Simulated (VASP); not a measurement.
Level of theory: PBE GGA, VASP's PBE PAW potentials (set 64) (plane waves; VASP 6.6.1).

VASP input:

INCAR:
```
# general
SYSTEM  = HfS2
PREC    = Accurate
ENCUT   = 480
LREAL   = .FALSE.   # projection in real space or not
LASPH   = .TRUE.   # aspherical one-centre terms

# electronic loop
EDIFF   = 1E-7
NELM    = 100
ALGO    = Normal   # blocked Davidson
LMAXMIX = 6   # l cut-off of mixed one-centre charges

# smearing
ISMEAR  = 0   # Gaussian
SIGMA   = 0.05   # width (eV)

# functional
GGA     = PE   # PBE

# ions
ISIF    = 2

# output
LWAVE   = .FALSE.
LCHARG  = .FALSE.
```

File POSCAR:
```
HfS2
1
    1.8242401190    -3.1596763528     0.0000000000
    1.8242401190     3.1596763528     0.0000000000
    0.0000000000     0.0000000000     6.5570442523
Hf S
1 2
Direct
  0.0000000000   0.0000000000   0.0000000000
  0.3333330000   0.6666670000   0.2199338795
  0.6666670000   0.3333330000   0.7838788140
```

File KPOINTS:
```
Automatic mesh
0
Gamma
6 6 4
0 0 0
```

POTCAR, in this order: Hf_pv S (PBE.64 set). Program: vasp_std.

Output

**OUTCAR**
```
 ion  position               nearest neighbor table
   1  0.000  0.000  0.000-   3 2.54   3 2.54   3 2.54   2 2.55   2 2.55   2 2.55
   2  0.333  0.667  0.220-   1 2.55   1 2.55   1 2.55
   3  0.667  0.333  0.784-   1 2.54   1 2.54   1 2.54
  LATTYP: Found a hexagonal cell.
 ALAT       =     3.6484800488
 C/A-ratio  =     1.7971988786
 Subroutine PRICEL returns:
 Original cell was already a primitive cell.
 Subroutine GETGRP returns: Found  6 space group operations
The static configuration has the point symmetry C_3v.
The dynamic configuration has the point symmetry C_3v.
 Subroutine INISYM returns: Found  6 space group operations
 Subroutine IBZKPT returns following result:
 Found     24 irreducible k-points:

 Following reciprocal coordinates:
            Coordinates               Weight
  0.000000  0.000000  0.000000      1.000000
  0.166667 -0.000000  0.000000      6.000000
  0.333333 -0.000000  0.000000      6.000000
  0.500000  0.000000  0.000000      3.000000
  0.166667  0.166667  0.000000      6.000000
  0.333333  0.166667  0.000000     12.000000
  0.333333  0.333333  0.000000      2.000000
...
```

OSZICAR:
```
       N       E                     dE             d eps       ncg     rms          rms(c)
DAV:   1     0.939379194480E+02    0.93938E+02   -0.10492E+04   720   0.120E+03
DAV:   2    -0.189373549632E+02   -0.11288E+03   -0.11027E+03   937   0.248E+02
DAV:   3    -0.247073793834E+02   -0.57700E+01   -0.57595E+01   986   0.525E+01
DAV:   4    -0.247898862422E+02   -0.82507E-01   -0.82476E-01   981   0.706E+00
DAV:   5    -0.247918562799E+02   -0.19700E-02   -0.19699E-02  1015   0.101E+00    0.491E+01
DAV:   6    -0.230240837003E+02    0.17678E+01   -0.58633E+00   860   0.121E+01    0.369E+01
DAV:   7    -0.229875879454E+02    0.36496E-01   -0.18950E+00   931   0.854E+00    0.353E+00
DAV:   8    -0.229196335019E+02    0.67954E-01   -0.35023E-01   811   0.362E+00    0.186E+00
DAV:   9    -0.229178119214E+02    0.18216E-02   -0.29722E-02  1066   0.115E+00    0.936E-01
DAV:  10    -0.229178143950E+02   -0.24736E-05   -0.30704E-03   986   0.313E-01    0.317E-01
DAV:  11    -0.229179171170E+02   -0.10272E-03   -0.58549E-04  1013   0.146E-01    0.286E-01
DAV:  12    -0.229179014221E+02    0.15695E-04   -0.87116E-05   993   0.531E-02    0.941E-02
DAV:  13    -0.229179043148E+02   -0.28928E-05   -0.10131E-05   930   0.223E-02    0.185E-02
DAV:  14    -0.229179054186E+02   -0.11037E-05   -0.16137E-06  1007   0.941E-03    0.880E-03
DAV:  15    -0.229179054259E+02   -0.73496E-08   -0.15018E-07   827   0.293E-03
   1 F= -.22917905E+02 E0= -.22917905E+02  d E =-.689038E-14
```

### OUTCAR
```
------------------------ aborting loop because EDIFF is reached ----------------------------------------
  FORCE on cell =-STRESS in cart. coord.  units (eV):
  Direction    XX          YY          ZZ          XY          YZ          ZX
  --------------------------------------------------------------------------------------
  Total        0.2146145      0.2146145      0.4265321      0.0000000      0.0000000      0.0000000
  in kB        4.5489056      4.5489049      9.0406486      0.0000000      0.0000000      0.0000000
  external PRESSURE =       6.0461530 kB  Pullay stress =       0.0000000 kB
  volume of cell :       75.59
      direct lattice vectors                 reciprocal lattice vectors
     1.824240119 -3.159676353  0.000000000     0.274086725 -0.158244055  0.000000000
     1.824240119  3.159676353  0.000000000     0.274086725  0.158244055  0.000000000
     0.000000000  0.000000000  6.557044252     0.000000000  0.000000000  0.152507740
 POSITION                                       TOTAL-FORCE (eV/Angst)
 -----------------------------------------------------------------------------------
      0.00000      0.00000      0.00000        -0.000000     -0.000000      0.198962
      1.82424      1.05323      1.44212         0.000000      0.000000      0.037132
      1.82424     -1.05323      5.13993        -0.000000      0.000000     -0.236093
 -----------------------------------------------------------------------------------
    total drift:                               -0.000000     -0.000004      0.000123
  FREE ENERGIE OF THE ION-ELECTRON SYSTEM (eV)
  ---------------------------------------------------
  free  energy   TOTEN  =       -22.9179054259 eV

  energy  without entropy=      -22.9179054259  energy(sigma->0) =      -22.91790543
```
(Selected blocks of OUTCAR.)

Without a dispersion term in the relaxation, distances and binding between the weakly bound layers, chains or molecules are unreliable, and so is what depends on them.

The compound is HfS2 in the 1T layered structure. This cell was strained or had an atom moved on purpose.
